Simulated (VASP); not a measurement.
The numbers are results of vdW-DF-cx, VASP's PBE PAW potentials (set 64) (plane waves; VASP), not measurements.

The input files of a VASP run:

File KPOINTS:
```
Automatic mesh
0
Gamma
7 7 7
0 0 0
```

**INCAR**
```
# general
SYSTEM   = TlCl
PREC     = Accurate
ENCUT    = 520
LREAL    = F
LASPH    = T

# electronic loop
EDIFF    = 1E-7
NELM     = 100
ALGO     = Normal
LMAXMIX  = 4

# smearing
ISMEAR   = 0
SIGMA    = 0.05

# functional
GGA      = CX
LUSE_VDW = T
AGGAC    = 0.0

# ions
ISIF     = 2

# output
LWAVE    = F
LCHARG   = F
```

POSCAR:
```
TlCl
1
    3.7434975456     0.0000000000     0.0000000000
    0.0000000000     3.7434975456     0.0000000000
    0.0000000000     0.0000000000     3.7434975456
Tl Cl
1 1
Direct
  0.0000000000   0.0000000000   0.0000000000
  0.5000000000   0.5000000000   0.5000000000
```

POTCAR, in this order: Tl_d Cl (PBE.64 set). Program: vasp_std.

Task: Estimate the energy per atom (σ→0).

Result: 
```
Quantity                               Value
---------------------  ---------------------
energy per atom (σ→0)  -65.0 kJ/mol of atoms
```

**OSZICAR**
```
...
DAV:   8    -0.134840206977E+01   -0.59195E-04   -0.16971E-02   638   0.109E+00    0.202E-01
DAV:   9    -0.134814213861E+01    0.25993E-03   -0.12207E-03   662   0.231E-01    0.847E-02
DAV:  10    -0.134830522771E+01   -0.16309E-03   -0.40294E-04   596   0.129E-01    0.223E-02
DAV:  11    -0.134830376578E+01    0.14619E-05   -0.16582E-05   662   0.350E-02    0.862E-03
DAV:  12    -0.134830397560E+01   -0.20982E-06   -0.23264E-06   620   0.124E-02    0.222E-03
DAV:  13    -0.134830411511E+01   -0.13950E-06   -0.30625E-07   590   0.379E-03    0.118E-03
DAV:  14    -0.134830408147E+01    0.33642E-07   -0.52194E-08   364   0.183E-03
   1 F= -.13483041E+01 E0= -.13483041E+01  d E =-.757009E-13
```

The compound is TlCl in the CsCl type structure. This cell is one point of a volume scan, at 0.97 of the reference volume.
